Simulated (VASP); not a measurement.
Calculation: optB88-vdW, VASP's PBE PAW potentials (set 64) (plane waves; VASP).

The input files of a VASP run:

### INCAR
```
SYSTEM  =  GaAs
PREC  =  Accurate; ENCUT  =  520; LREAL  =  .FALSE.
LASPH  =  .TRUE.
EDIFF  =  1E-6; NELM  =  100; ALGO  =  Normal
LMAXMIX  =  4
ISMEAR  =  0; SIGMA  =  0.05
GGA  =  BO; LUSE_VDW  =  .TRUE.; AGGAC  =  0.0
PARAM1  =  0.1833333333; PARAM2  =  0.22
IBRION  =  2; NSW  =  60; ISIF  =  3
EDIFFG  =  -0.01
LWAVE  =  .FALSE.; LCHARG  =  .FALSE.
```

KPOINTS:
```
Automatic mesh
0
Gamma
7 7 7
0 0 0
```

### POSCAR
```
GaAs
1
    0.0000000000     2.8250000000     2.8250000000
    2.8250000000     0.0000000000     2.8250000000
    2.8250000000     2.8250000000     0.0000000000
Ga As
1 1
Direct
  0.0000000000   0.0000000000   0.0000000000
  0.2500000000   0.2500000000   0.2500000000
```

POTCAR, in this order: Ga_d As (PBE.64 set). Program: vasp_std.

Energy and stress use the plane-wave basis of the starting cell.

**Question.** Estimate the energy per atom (σ→0), volume per atom, band gap (on the k-mesh).

**Answer.** 
The energy per atom (σ→0) comes out as -1.594 eV/atom. The band gap (on the k-mesh) is none (metal, semimetal or under 0.01 eV). The volume per atom is 23.67 Å³/atom.

### OSZICAR
```
...
       N       E                     dE             d eps       ncg     rms          rms(c)
DAV:   1    -0.318939530434E+01   -0.54872E-03   -0.72101E-03   685   0.167E+00    0.131E-01
DAV:   2    -0.318897886707E+01    0.41644E-03   -0.78108E-04   645   0.644E-01    0.603E-02
DAV:   3    -0.318887469491E+01    0.10417E-03   -0.13495E-04   690   0.228E-01    0.132E-02
DAV:   4    -0.318886554361E+01    0.91513E-05   -0.11396E-05   598   0.517E-02    0.454E-03
DAV:   5    -0.318886432970E+01    0.12139E-05   -0.81382E-07   260   0.146E-02    0.812E-04
DAV:   6    -0.318886434482E+01   -0.15119E-07   -0.13602E-07   260   0.517E-03
   5 F= -.31888643E+01 E0= -.31887362E+01  d E =-.177982E-04
```

The compound is GaAs in the zinc blende structure. This run relaxes it. Symmetry was kept, so distortions that lower it aren't found.
